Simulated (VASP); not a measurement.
All values below come from PBE GGA, VASP's PBE PAW potentials (set 64) (plane waves; VASP 6.6.1).

VASP ran on this input.

KPOINTS:
```
Automatic mesh
0
Gamma
6 6 6
0 0 0
```

POSCAR:
```
H2Se
1
    0.0000000000     2.4445815556     2.4445815556
    2.4445815556     0.0000000000     2.4445815556
    2.4445815556     2.4445815556     0.0000000000
Se H
1 2
Direct
  0.0000000000   0.0000000000   0.0000000000
  0.2500000000   0.2500000000   0.2500000000
  0.7500000000   0.7500000000   0.7500000000
```

### INCAR
```
! general
SYSTEM =H2Se
PREC   =Accurate
ENCUT  =400
LREAL  =.FALSE.
LASPH  =.TRUE.

! electronic loop
EDIFF  =1E-6
NELM   =100
ALGO   =Normal
LMAXMIX=4

! smearing
ISMEAR =0
SIGMA  =0.05

! functional
GGA    =PE

! output
LWAVE  =.TRUE.
LCHARG =.FALSE.
```

POTCAR, in this order: Se H (PBE.64 set). Program: vasp_std.

Problem. Predict the energy per atom (σ→0), band gap (on the k-mesh).

Solution. 
```
Item                                                        Result
------------------------  ----------------------------------------
energy per atom (σ→0)                               -2.615 eV/atom
band gap (on the k-mesh)  none (metal, semimetal or under 0.01 eV)
```

**OSZICAR**
```
...
DAV:   5    -0.786009957414E+01   -0.21809E-07   -0.21945E-07   312   0.350E-03    0.388E+00
DAV:   6    -0.783995163044E+01    0.20148E-01   -0.59144E-02   288   0.112E+00    0.218E+00
DAV:   7    -0.784337749938E+01   -0.34259E-02   -0.10246E-02   288   0.716E-01    0.727E-01
DAV:   8    -0.784508533637E+01   -0.17078E-02   -0.17221E-03   280   0.323E-01    0.516E-02
DAV:   9    -0.784526867224E+01   -0.18334E-03   -0.16404E-04   328   0.884E-02    0.353E-02
DAV:  10    -0.784530937853E+01   -0.40706E-04   -0.69258E-05   280   0.595E-02    0.732E-03
DAV:  11    -0.784530973389E+01   -0.35536E-06   -0.54380E-07   304   0.557E-03
   1 F= -.78453097E+01 E0= -.78447770E+01  d E =-.106539E-02
```

The cell is hypothetical: it is an antifluorite arrangement (Fm-3m) taken from an H2Se entry of the Crystallography Open Database, with eight equally distant H around each Se. Real solid H2Se is made of bent molecules with two short Se-H bonds each, so the energy and the missing gap here don't describe it. The cell was relaxed first, which changed the volume by -47 %, a sign of how poorly this arrangement stands for the molecular crystal. The k-mesh is coarse (spacing up to 0.37 per Å, 2π included), so the numbers may not be converged in it.
